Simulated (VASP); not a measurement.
Method: PBE0 hybrid, VASP's PBE PAW potentials (set 64) (plane waves; VASP).

The input files of a VASP run:

### INCAR
```
# general
SYSTEM   = HfS2
PREC     = Accurate
ENCUT    = 300
LREAL    = F
LASPH    = T
ISYM     = 3

# electronic loop
EDIFF    = 1E-6
NELM     = 100
ALGO     = Normal
LMAXMIX  = 6

# smearing
ISMEAR   = 0
SIGMA    = 0.01

# functional
GGA      = PE
LHFCALC  = T
AEXX     = 0.25
HFRCUT   = -1
PRECFOCK = Fast

# ions
ISIF     = 2

# output
LWAVE    = F
LCHARG   = F
```

**POSCAR**
```
HfS2
1
    3.6662300000     0.0000000000     0.0000000000
   -1.8331150000     3.1750480000     0.0000000000
    0.0000000000     0.0000000000     6.0997660000
Hf S
1 2
Direct
  0.0000000000   0.0000000000   0.0000000000
  0.6666670000   0.3333330000   0.7639500000
  0.3333330000   0.6666670000   0.2360500000
```

### KPOINTS
```
Automatic mesh
0
Gamma
7 7 4
0 0 0
```

POTCAR, in this order: Hf_pv S (PBE.64 set). Program: vasp_std.

Problem. What will the output report for the number of irreducible k-points (NKPTS), largest plane-wave count, number of space-group operations, FFT grid (NGX, NGY, NGZ)?

Solution. 
The number of irreducible k-points (NKPTS) is 28 and the largest plane-wave count is 849. The number of space-group operations comes out as 12 and the FFT grid (NGX, NGY, NGZ) comes out as 24 × 24 × 36.

The structure comes from a computed database's HfS2 entry; how it stands against other phases isn't given here. The cell was not relaxed at this level. The run is one of a series of settings (HFRCUT = -1, HFSCREEN removed against the base run), some of them coarse on purpose.
